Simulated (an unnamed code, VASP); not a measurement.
# PtSe2 in two plane-wave programs, part 2 of 2

One calculation is typed for both programs; each brings its own data sets. How far apart do they land? The structure shown is the start of the unnamed-code relaxation below; VASP solves that cell, so the two are compared at the walk's first step.

VASP 6.6.1 and the unnamed code.

So far. Step 3 (VASP: single point, PBE, start cell, pair 1): The run ends at a pressure of 0.45 GPa, with forces up to 0.25 eV/Å.

## 5. The unnamed code: relaxation, PBE

Level of this step: the unnamed code beside VASP: Kohn-Sham DFT, plane waves, PBE (unnamed code).

The two programs are compared at the cell with which this relaxation starts, whose forces are those of its first step.

The structure compared here is the start of the unnamed-code relaxation; VASP solves that cell, so the two are compared at the walk's first step.

Contents of input.yaml:

```yaml
crystal:
  lattice:
    - [3.8231185868, 0.0, 0.0]
    - [-1.9115592934, 3.2459978606, 0.0]
    - [0.0, 0.0, 29.9272]
  atoms:
    - { symbol: Pt, position: [0.0, 0.0, 0.3341441899] }
    - { symbol: Se, position: [0.3343382757, 0.6686765513, 0.3775074526] }
    - { symbol: Se, position: [0.6656617243, 0.3313234487, 0.2907809272] }
  periodic: [true, true, false]
kpoints:
  mp_grid: { grid: [9, 9, 1] }
hamiltonian:
  xc: pbe
  pseudopotentials: { kind: paw, paw: { folder: soft_1 } }
scf:
  occupations: { method: gaussian, width: 0.02 }
output:
  forces: true
  stress: true
  eigenvalues: true
relax:
  adjacent_minimum: "off"
  f_tol: 0.001
  max_steps: 60
```

Run with:

```sh
dft run input.yaml --threads 4 --pin off --max-ram 16384MiB --backend cpu --events-out ev --progress --plain --runs-dir out
```

Numbers of over 12 decimals in the logs are rounded to 6 here.

What it wrote:

```text
[...]
Crystal: 3 atoms, lattice volume = 371.392 Å³
Basis set: ecut = 420 eV, 7257 PW (Γ), exchange–correlation on 54×54×432 points (8 copies of the dense FFT grid, shifted against one another)
Bands: 30, of which v1, the nominal top of the filled ones, is band 25 counted from 1 (24 counted from 0)
Symmetry: 4 space group operations
[...]
--- Relaxed structure (4 steps of the walk, 3 accepted, 0 SCFs on fresh bases) ---
  F+E_penalty+E_count = -23464.06031980 eV   max|allowed force component| = 2.858e-4 eV/Å
  cell:  # Å, volume = 371.3916 Å³
    - [3.8231185868, 0.0, 0.0]
    - [-1.9115592934, 3.2459978606, 0.0]
    - [0.0, 0.0, 29.9272]
  atoms:
    - { symbol: Pt, position: [0.0, 0.0, 0.3341441899] }
    - { symbol: Se, position: [0.335276, 0.670551, 0.377171] }
    - { symbol: Se, position: [0.664724, 0.329449, 0.291118] }
[key lines of the parts left out:]
SCF converged after 5 iterations
Free energy (F): -23464.060320 eV
Fermi energy:    -5.064344 eV
P = ½ c Tr σ = -0.8915 N/m
```

The job ended after 15 s (4 threads of Arm Neoverse V2, shared host; peak memory 0.78 GiB).

## 6. VASP: single point, PBE, start cell, pair 2

The same cell, functional, mesh and smearing now go to VASP, with its own data sets.

Contents of INCAR:

```
SYSTEM = PtSe2
PREC = Accurate
ENCUT = 400
EDIFF = 1E-06
NELM = 120
ISMEAR = 0
SIGMA = 0.02
LREAL = .FALSE.
ALGO = Normal
GGA = PE
NBANDS = 17
LASPH = .TRUE.
LORBIT = 11
LWAVE = .FALSE.
LCHARG = .FALSE.
ISIF = 2
LDIPOL = .TRUE.
IDIPOL = 3
DIPOL = 0.5 0.5 0.334
LVHAR = .TRUE.
GGA_COMPAT = .FALSE.
EFERMI = MIDGAP
NELMDL = -8
KPAR = 2
```

Contents of POSCAR:

```
PtSe2
1.0
    3.8231185868      0.0000000000      0.0000000000
   -1.9115592934      3.2459978606      0.0000000000
    0.0000000000      0.0000000000     29.9272000000
Pt Se
1 2
Direct
    0.0000000000      0.0000000000      0.3341441899
    0.3343383181      0.6686766361      0.3775074514
    0.6656616819      0.3313233638      0.2907809284
```

Contents of KPOINTS:

```
Automatic mesh
0
Gamma
9 9 1
0 0 0
```

PAW data sets: Pt and Se (PBE family, release 64).

Run with:

```sh
mpirun -np 2 vasp_std
```

What it wrote:

```text
[... set-up lines as in an earlier step ...]
 entering main loop
       N       E                     dE             d eps       ncg     rms          rms(c)
DAV:   1     0.162424055976E+03    0.16242E+03   -0.58814E+03   850   0.731E+02
DAV:   2     0.340970406618E+01   -0.15901E+03   -0.15105E+03  1461   0.146E+02
DAV:   3    -0.148598429029E+02   -0.18270E+02   -0.18182E+02  1053   0.652E+01
DAV:   4    -0.151319089191E+02   -0.27207E+00   -0.27155E+00  1173   0.944E+00
[...]
DAV:  23    -0.142833642384E+02   -0.40012E-05   -0.33292E-07   842   0.257E-03    0.336E-04
DAV:  24    -0.142833654093E+02   -0.11710E-05   -0.36585E-08   914   0.105E-03    0.421E-04
DAV:  25    -0.142833662943E+02   -0.88500E-06   -0.90866E-09   890   0.401E-04
   1 F= -.14283366E+02 E0= -.14283366E+02  d E =0.000000E+00
```

From OUTCAR (step 6):

```text
  Total       -1.4118079     -0.4759963     -0.3119841      0.0000000      0.1272917      0.0000000
  in kB       -6.0905162     -2.0534404     -1.3458942      0.0000000      0.5491342      0.0000000
  external PRESSURE =      -3.1632836 kB  Pullay stress =       0.0000000 kB

 POSITION                                       TOTAL-FORCE (eV/Angst)
 -----------------------------------------------------------------------------------
      0.00000      0.00000     10.00000         0.000000      0.000000      0.000000
      0.00000      2.17052     11.29774         0.000000      0.049077     -0.109795
      1.91156      1.07547      8.70226        -0.000000     -0.049077      0.109795
 -----------------------------------------------------------------------------------
    total drift:                               -0.000000      0.000000      0.000051

  FREE ENERGIE OF THE ION-ELECTRON SYSTEM (eV)
  ---------------------------------------------------
  free  energy   TOTEN  =       -14.2833662943 eV

  energy  without entropy=      -14.2833662943  energy(sigma->0) =      -14.28336629

[... 3 further parts left out ...]
[key lines of the parts left out:]
E-fermi :  -3.2542
```

The run ends at a pressure of -0.32 GPa, with forces up to 0.12 eV/Å.

## 7. Differences

What differs besides the data sets and the points named for the pairs above, as far as they apply: the data sets hold 50 valence electrons in the unnamed code (on its PAW soft_1 files) and 22 in VASP. Total energies have different zeros and are not compared.

Forces (eV/Å; atoms numbered as in POSCAR):

| atom | unnamed code x, y, z | VASP x, y, z |
| --- | --- | --- |
| Pt1 | 0.000, 0.000, 0.000 | 0.000, 0.000, 0.000 |
| Se2 | 0.000, 0.049, -0.109 | 0.000, 0.049, -0.110 |
| Se3 | 0.000, -0.049, 0.109 | 0.000, -0.049, 0.110 |

The forces differ by 0.5 meV/Å r.m.s., which is 0.8 % of the r.m.s. force of 0.057 eV/Å (both taken over all components). Where the cell holds vacuum, a pressure given here is an average over it and none of the material.

## 8. The unnamed code: relaxation, PBE

The two programs are compared at the cell with which this relaxation starts, whose forces are those of its first step.

The structure compared here is the start of the unnamed-code relaxation; VASP solves that cell, so the two are compared at the walk's first step.

input.yaml, the sections that differ from step 5:

```yaml
crystal:
  lattice:
    - [3.7481554773, 0.0, 0.0]
    - [-1.8740777386, 3.3109178178, 0.0]
    - [0.0, 0.0, 29.9272]
  atoms:
    - { symbol: Pt, position: [0.0, 0.0, 0.3341441899] }
    - { symbol: Se, position: [0.3323386061, 0.6646772122, 0.3775074884] }
    - { symbol: Se, position: [0.6676613939, 0.3353227878, 0.2907808914] }
  periodic: [true, true, false]
# kpoints, hamiltonian, scf, output, relax: as in step 5
```

Run with:

```sh
dft run input.yaml --threads 4 --pin off --max-ram 16384MiB --backend cpu --events-out ev --progress --plain --runs-dir out
```

What it wrote:

```text
[...]
Crystal: 3 atoms, lattice volume = 371.392 Å³
Basis set: ecut = 420 eV, 7261 PW (Γ), exchange–correlation on 54×54×432 points (8 copies of the dense FFT grid, shifted against one another)
Bands: 30, of which v1, the nominal top of the filled ones, is band 25 counted from 1 (24 counted from 0)
Symmetry: 4 space group operations
[...]
--- Relaxed structure (4 steps of the walk, 3 accepted, 0 SCFs on fresh bases) ---
  F+E_penalty+E_count = -23464.06031539 eV   max|allowed force component| = 2.942e-4 eV/Å
  cell:  # Å, volume = 371.3916 Å³
    - [3.7481554773, -2.830156491418327e-11, 0.0]
    - [-1.874077738625, 3.310918, 0.0]
    - [0.0, 0.0, 29.9272]
  atoms:
    - { symbol: Pt, position: [0, 0, 0.3341441899] }
    - { symbol: Se, position: [0.331439, 0.662878, 0.377171] }
    - { symbol: Se, position: [0.668561, 0.337122, 0.291118] }
[key lines of the parts left out:]
SCF converged after 5 iterations
Free energy (F): -23464.060315 eV
Fermi energy:    -5.067735 eV
P = ½ c Tr σ = -0.8914 N/m
```

Elapsed: 15 s, on 4 threads of Arm Neoverse V2, shared host; peak memory 0.78 GiB.

## 9. VASP: single point, PBE, start cell, pair 3

The same cell, functional, mesh and smearing now go to VASP, with its own data sets.

INCAR is that of step 6.

Contents of POSCAR:

```
PtSe2
1.0
    3.7481554773      0.0000000000      0.0000000000
   -1.8740777386      3.3109178178      0.0000000000
    0.0000000000      0.0000000000     29.9272000000
Pt Se
1 2
Direct
    0.0000000000      0.0000000000      0.3341441899
    0.3323386490      0.6646772980      0.3775074848
    0.6676613510      0.3353227020      0.2907808950
```

KPOINTS is that of step 6.

Run with:

```sh
mpirun -np 2 vasp_std
```

What it wrote:

```text
[... set-up lines as in an earlier step ...]
 entering main loop
       N       E                     dE             d eps       ncg     rms          rms(c)
DAV:   1     0.161618040991E+03    0.16162E+03   -0.58788E+03   850   0.728E+02
DAV:   2     0.417004863647E+01   -0.15745E+03   -0.14727E+03  1398   0.147E+02
DAV:   3    -0.148218540063E+02   -0.18992E+02   -0.18869E+02  1062   0.665E+01
DAV:   4    -0.151307938494E+02   -0.30894E+00   -0.30816E+00  1118   0.100E+01
[...]
DAV:  23    -0.142833823613E+02   -0.35585E-05   -0.28678E-07   843   0.240E-03    0.316E-04
DAV:  24    -0.142833836045E+02   -0.12433E-05   -0.38291E-08   913   0.102E-03    0.535E-04
DAV:  25    -0.142833842785E+02   -0.67402E-06   -0.60849E-09   914   0.358E-04
   1 F= -.14283384E+02 E0= -.14283384E+02  d E =0.000000E+00
```

From OUTCAR (step 9):

```text
  Total       -0.4818906     -1.4066297     -0.3124455     -0.0000000     -0.1186224     -0.0000000
  in kB       -2.0788681     -6.0681777     -1.3478847     -0.0000000     -0.5117353     -0.0000000
  external PRESSURE =      -3.1649768 kB  Pullay stress =       0.0000000 kB

 POSITION                                       TOTAL-FORCE (eV/Angst)
 -----------------------------------------------------------------------------------
      0.00000      0.00000     10.00000         0.000000      0.000000      0.000000
      0.00000      2.20069     11.29774        -0.000000     -0.045669     -0.109910
      1.87408      1.11023      8.70226         0.000000      0.045669      0.109910
 -----------------------------------------------------------------------------------
    total drift:                                0.000000     -0.000000      0.000051

  FREE ENERGIE OF THE ION-ELECTRON SYSTEM (eV)
  ---------------------------------------------------
  free  energy   TOTEN  =       -14.2833842785 eV

  energy  without entropy=      -14.2833842785  energy(sigma->0) =      -14.28338428

[... 1 part as in an earlier step ...]

[... 2 further parts left out ...]
[key lines of the parts left out:]
E-fermi :  -3.2605
```

The run ends at a pressure of -0.32 GPa, with forces up to 0.12 eV/Å.

## 10. Comparison

What differs besides the data sets and the points named for the pairs above, as far as they apply: the data sets hold 50 valence electrons in the unnamed code (on its PAW soft_1 files) and 22 in VASP. Total energies have different zeros and are not compared.

Forces (eV/Å; atoms numbered as in POSCAR):

| atom | unnamed code x, y, z | VASP x, y, z |
| --- | --- | --- |
| Pt1 | 0.000, 0.000, 0.000 | 0.000, 0.000, 0.000 |
| Se2 | 0.000, -0.046, -0.109 | 0.000, -0.046, -0.110 |
| Se3 | 0.000, 0.046, 0.109 | 0.000, 0.046, 0.110 |

The forces differ by 0.5 meV/Å r.m.s., which is 0.8 % of the r.m.s. force of 0.056 eV/Å (both taken over all components). Where the cell holds vacuum, a pressure given here is an average over it and none of the material.

## 11. What came out

* r.m.s. force difference (single point, PBE, start cell, pair 1): 0.47 meV/Å
* r.m.s. force difference (single point, PBE, start cell, pair 2): 0.45 meV/Å
* r.m.s. force difference (single point, PBE, start cell, pair 3): 0.46 meV/Å

**Reading.** The r.m.s. force difference is 0.47 meV/Å (single point, PBE, start cell, pair 1), within the 12 meV/Å picked in this series as the mark of a large difference. The data sets hold unlike numbers of valence electrons (50 in the unnamed code and 22 in VASP), so part of the differences may come from the potentials. 13 further pairs of this series are not shown here. Such differences can come from data sets, numerical settings and the points named under the comparisons, not from the functional's error against experiment.

[Lines on the potential files, build, host, timing and source positions are cut from VASP's logs without a mark.]

[Logs are printed without paths, hosts, clocks, repeated set-up lines and the standing remarks that a program may print on its own settings, such as how far it seeks lower states.]

[Hosts, paths, dates, database ids (printed as entryN), source tags and the programs' standing remarks are cut or masked in the printed files.]

[VASP runs that did not converge can be left out without a line of their own.]
